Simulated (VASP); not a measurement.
# Settings for C₂H₅Br: free-energy profile by slow growth

C₂H₅Br, molecule in box, 8 atoms in the cell. PBE, slow growth on a machine-learned force field; PAW potentials C, Br, H (PBE set). VASP 6.6.1.

Wanted: free-energy barrier within 0.015 eV.

Temperature (K): 300; Force field (from an earlier run): trained on the fly.

Free-energy barrier: along torsion H5-C1-C2-Br3.

The series start from Time per pull (ps): 10; Pulls each way: 1. Each series keeps the choices made before it, and each single choice may use up half of a tolerance. Times cover all steps of a run.

## Time per pull (ps)

| Time per pull (ps) | Free-energy barrier (eV) |
|---|---|
| 1 | 0.170 |
| 3 | 0.138 |
| 10 | 0.152 |
| 30 | 0.140 |
| 100 (reference) | 0.139 |

Chosen: 30, the loosest value from which every tighter one stays within half of the tolerance.

## Pulls each way

| Pulls each way | Free-energy barrier (eV) | Time (s) |
|---|---|---|
| 1 | 0.140 | 85 |
| 3 | 0.139 | 311 |
| 6 (reference) | 0.140 | 542 |

Chosen: 1.

## All choices together

| Input | Free-energy barrier (eV) |
|---|---|
| one pull, one way only (naive) | 0.144 |
| chosen settings | 0.140 |
| reference settings throughout | 0.139 |

The tolerance is met.

## The input

INCAR.step1:
```
SYSTEM = H5C2Br
ANDERSEN_PROB= 0.014        
ENCUT    = 400            ! plane-wave cutoff, eV
IBRION   = 0              ! ionic algorithm
INCREM   = 0.0          
ISIF     = 2              ! what is computed and relaxed
ISMEAR   = 0              ! smearing method
ISYM     = 0            
LBLUEOUT = .TRUE.       
LCHARG   = .FALSE.        ! write CHGCAR
LWAVE    = .FALSE.        ! write WAVECAR
MDALGO   = 1            
ML_LMLFF = .TRUE.       
ML_MODE  = run          
ML_OUTBLOCK= 100          
NSW      = 1400           ! ionic steps
NWRITE   = 0            
POTIM    = 0.7            ! step
PREC     = Normal         ! precision mode
RANDOM_SEED= 573090 0 0   
SIGMA    = 0.05           ! smearing width, eV
TEBEG    = 300           
```

INCAR.step2, as INCAR.step1 but for:
```
- INCREM = 0.0
- ML_OUTBLOCK = 100
- NSW = 1400
- RANDOM_SEED = 573090 0 0
+ INCREM = 5.6195856e-05
+ ML_OUTBLOCK = 10
+ NSW = 42860
+ RANDOM_SEED = 59003 0 0
```

INCAR.step3 to INCAR.step4 change the same tags again: INCREM = 0.0, -5.6195856e-05; ML_OUTBLOCK = 100, 10; NSW = 1400, 42860; RANDOM_SEED = 236676 0 0, 302414 0 0.

KPOINTS:
```
k-points
0
Gamma
  1 1 1
```

ICONST:
```
T 5 1 2 3 0
```

POSCAR.step1:
```
H5C2Br
   1.00000000000000
     9.0000000000000000    0.0000000000000000    0.0000000000000000
     0.0000000000000000    9.5000000000000000    0.0000000000000000
     0.0000000000000000    0.0000000000000000    8.5000000000000000
  C               Br              H
     2     1     5
Direct
  0.5196907850    0.5497090307    0.5996247002
  0.4435692180    0.4277082418    0.5318321360
  0.5385866849    0.3370784718    0.3487576395
  0.5545872450    0.6236853246    0.5074789213
  0.6253278537    0.5359990068    0.6614239614
  0.4530862473    0.6115353139    0.6878556964
  0.3311903430    0.4502707427    0.4940327330
  0.4252473820    0.3363702663    0.6164650113
```

Commands (each step's output is kept before the next begins):
```
cat potpaw_PBE.64/C/POTCAR potpaw_PBE.64/Br/POTCAR potpaw_PBE.64/H/POTCAR > POTCAR
cp ../ML_FF ML_FF
# POSCAR: frame 0 of ../XDATCAR.path
cp INCAR.step1 INCAR
cp POSCAR.step1 POSCAR
mpirun -np 4 vasp_gam > vasp.out
cp CONTCAR POSCAR
cp INCAR.step2 INCAR
mpirun -np 4 vasp_gam > vasp.out
cp CONTCAR POSCAR
cp INCAR.step3 INCAR
mpirun -np 4 vasp_gam > vasp.out
cp CONTCAR POSCAR
cp INCAR.step4 INCAR
mpirun -np 4 vasp_gam > vasp.out
```

The naive input happens to agree within the tolerance here, in 17 s.

Limits: a driven pull gives work, which equals the free energy only when it is slow; ML_FF is the force field of an earlier training run on this subject; XDATCAR.path is a slow pass along the coordinate on that force field; the nuclei move classically; forces come from a force field fitted to DFT on this subject alone; collisions of the Andersen thermostat disturb a constraint: in a test on PH3 they lowered the mean force by 1 % at ANDERSEN_PROB = 0.014 and by 10 % at 0.1, so a smaller value or another thermostat is safer.

The chosen input took VASP 6.6.1 85 s on 4 cores (Intel Xeon 6975P-C (Granite Rapids)), a shared host.
